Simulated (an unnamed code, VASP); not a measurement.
# H13C10 (amorphous poly(phenylene vinylene) with methane at 250 K): VASP beside the unnamed code, part 2 of 2

Wanted: the spread between two codes on one cell, functional and k mesh. Of the first pair: The structure shown is the start of the unnamed-code relaxation below; VASP solves that cell, so the two are compared at the walk's first step.

VASP 6.6.1 and the unnamed code.

So far. Step 3 (VASP: single point, LDA, start cell, pair 1): The run ends at a pressure of -3.38 GPa, with forces up to 0.31 eV/Å.

### Step 4. Differences

Known differences besides the potentials themselves: the two LDA forms differ slightly; the cutoff is 420 eV in the unnamed code and 520 eV in VASP (PREC = Accurate, projectors in real space); VASP's log shows a relativistic correction to its local exchange, the unnamed code's none. Total energies have different zeros and are not compared.

Forces on 10 of the 138 atoms, those with the largest forces and the largest differences (eV/Å; atoms numbered as in POSCAR):

```csv
atom,"unnamed code x, y, z","VASP x, y, z"
H71,"-0.245, -0.148, -0.203","-0.213, -0.129, -0.178"
H81,"0.190, 0.177, 0.205","0.161, 0.149, 0.173"
H92,"-0.081, -0.192, -0.284","-0.071, -0.167, -0.250"
H93,"0.073, 0.223, 0.271","0.063, 0.194, 0.234"
H94,"0.264, 0.213, -0.106","0.226, 0.185, -0.093"
H111,"0.083, -0.193, -0.284","0.071, -0.168, -0.247"
H115,"-0.176, -0.262, 0.117","-0.148, -0.222, 0.099"
H125,"0.138, -0.080, -0.313","0.120, -0.069, -0.270"
H129,"-0.047, 0.341, 0.081","-0.041, 0.295, 0.070"
H138,"-0.134, -0.277, -0.120","-0.113, -0.234, -0.101"
```

The forces differ by 22 meV/Å r.m.s., which is 14.4 % of the r.m.s. force of 0.151 eV/Å (both taken over all components).

### Step 5. The unnamed code: relaxation, LDA

This run makes the geometry at which the two programs are then compared.

The structure compared here is the end of the unnamed-code relaxation.

This is the run of step 2 again, met here at its other cell.

### Step 6. VASP: single point, LDA, relaxed atoms in a fixed cell, pair 2

The same cell, functional (in two slightly different forms), mesh and smearing now go to VASP, with its own data sets.

Contents of INCAR:

```
SYSTEM = H13C10
PREC = Accurate
ENCUT = 600
EDIFF = 1E-06
NELM = 120
ISMEAR = 0
SIGMA = 0.05
LREAL = Auto
ALGO = Normal
GGA = CA
NBANDS = 255
LORBIT = 11
LWAVE = .FALSE.
LCHARG = .FALSE.
ISIF = 2
LASPH = .TRUE.
GGA_COMPAT = .FALSE.
EFERMI = MIDGAP
```

Contents of POSCAR:

```
H13C10
1.0
   10.2140900000      0.2372700000     -0.2816800000
    0.2372700000     10.5898200000     -0.1182100000
   -0.2816800000     -0.1182100000     11.5452000000
C H
60 78
Direct
    0.9531700000      0.4629000000      0.9218300000
    0.9701400000      0.4222900000      0.0438900000
    0.0051000000      0.5057100000      0.1339600000
    0.0278700000      0.4654200000      0.2465800000
    0.0159400000      0.3386500000      0.2738800000
    0.9754300000      0.2563200000      0.1840000000
    0.9540200000      0.2969300000      0.0718900000
    0.0440200000      0.2887500000      0.3878000000
    0.1156800000      0.3423600000      0.4748600000
    0.1405100000      0.2913600000      0.5888700000
    0.2369700000      0.3415700000      0.6648800000
    0.2596200000      0.2980900000      0.7760400000
    0.1861200000      0.2019600000      0.8171400000
    0.0912500000      0.1504700000      0.7405600000
    0.0685300000      0.1939800000      0.6296800000
    0.2004500000      0.1550900000      0.9339200000
    0.2758800000      0.1993200000      0.0224700000
    0.2738000000      0.1533900000      0.1417400000
    0.5626900000      0.8838900000      0.0093200000
    0.5806700000      0.8251900000      0.1247600000
    0.6805300000      0.7341900000      0.1494600000
    0.6899100000      0.6726300000      0.2540100000
    0.6022700000      0.7030900000      0.3404400000
    0.5041800000      0.7963800000      0.3165200000
    0.4931700000      0.8550000000      0.2107900000
    0.6116700000      0.6372900000      0.4488800000
    0.5676200000      0.6817100000      0.5504100000
    0.5731000000      0.6092100000      0.6549700000
    0.5909600000      0.6680500000      0.7637700000
    0.6041100000      0.5977000000      0.8631300000
[... 102 atom lines left out ...]
    0.1624500000      0.6281100000      0.7100600000
    0.1861100000      0.5826500000      0.8584300000
    0.4410900000      0.3893200000      0.2471400000
    0.3642300000      0.3649100000      0.3813000000
    0.2809600000      0.4578600000      0.2702500000
    0.4225000000      0.5176300000      0.3498900000
```

Contents of KPOINTS:

```
Automatic mesh
0
Gamma
1 1 1
0 0 0
```

PAW data sets: C and H (LDA family, release 64).

Started as:

```console
export OMP_NUM_THREADS=3
mpirun -np 1 vasp_gam
```

Numbers of over 12 decimals in the logs are rounded to 6 here.

What it wrote:

```text
[... set-up lines as in an earlier step ...]
 entering main loop
       N       E                     dE             d eps       ncg     rms          rms(c)
DAV:   1     0.196727790757E+04    0.19673E+04   -0.17476E+05   518   0.129E+03
DAV:   2    -0.716079325726E+03   -0.26834E+04   -0.25097E+04   629   0.275E+02
DAV:   3    -0.969495476133E+03   -0.25342E+03   -0.25078E+03   636   0.832E+01
DAV:   4    -0.976118011820E+03   -0.66225E+01   -0.66033E+01   660   0.155E+01
[...]
DAV:  15    -0.881588340513E+03    0.51717E-05   -0.23159E-05   604   0.130E-02    0.641E-03
DAV:  16    -0.881588337870E+03    0.26429E-05   -0.50951E-06   636   0.857E-03    0.426E-03
DAV:  17    -0.881588337014E+03    0.85633E-06   -0.31693E-06   588   0.641E-03
   1 F= -.88158834E+03 E0= -.88158834E+03  d E =0.000000E+00
```

From OUTCAR (step 6):

```text
  FREE ENERGIE OF THE ION-ELECTRON SYSTEM (eV)
  ---------------------------------------------------
  free  energy   TOTEN  =      -881.5883370136 eV

  energy  without entropy=     -881.5883370136  energy(sigma->0) =     -881.58833701
```

The run ends at a pressure of -0.16 GPa, with forces up to 0.051 eV/Å.

### Step 7. Comparison

What differs besides the data sets and the points named for the pairs above, as far as they apply: the cutoff is 420 eV in the unnamed code and 600 eV in VASP (PREC = Accurate, projectors in real space). Total energies have different zeros and are not compared.

Both answers:

```csv
quantity,unnamed code,VASP,difference
pressure (GPa),-0.26,-0.16,-0.10
gap on the k mesh (eV),2.128,2.129,-0.001
```

The largest component of a force difference here is 44 meV/Å. A gap on the mesh is an upper bound, since the band edges may lie between its points.

### Step 8. Results

```json
{
 "r.m.s. force difference (single point, LDA, start cell, pair 1)": "22 meV/Å",
 "r.m.s. force difference (single point, LDA, relaxed atoms in a fixed cell, pair 2)": "20 meV/Å"
}
```

The r.m.s. force difference is 22 meV/Å (single point, LDA, start cell, pair 1), beyond the 12 meV/Å picked in this series as the mark of a large difference. What causes the difference of the single point, LDA, start cell, pair 1 pair stays open here. What causes the difference of the single point, LDA, relaxed atoms in a fixed cell, pair 2 pair stays open here. Such differences can come from data sets, numerical settings and the points named under the comparisons, not from the functional's error against experiment.

[Lines on the potential files, build, host, timing and source positions are cut from VASP's logs without a mark.]

[Logs are printed without paths, hosts, clocks, repeated set-up lines and the standing remarks that a program may print on its own settings, such as how far it seeks lower states.]

[Hosts, paths, dates, database ids (printed as entryN), source tags and the programs' standing remarks are cut or masked in the printed files.]

[VASP runs that did not converge can be left out without a line of their own.]
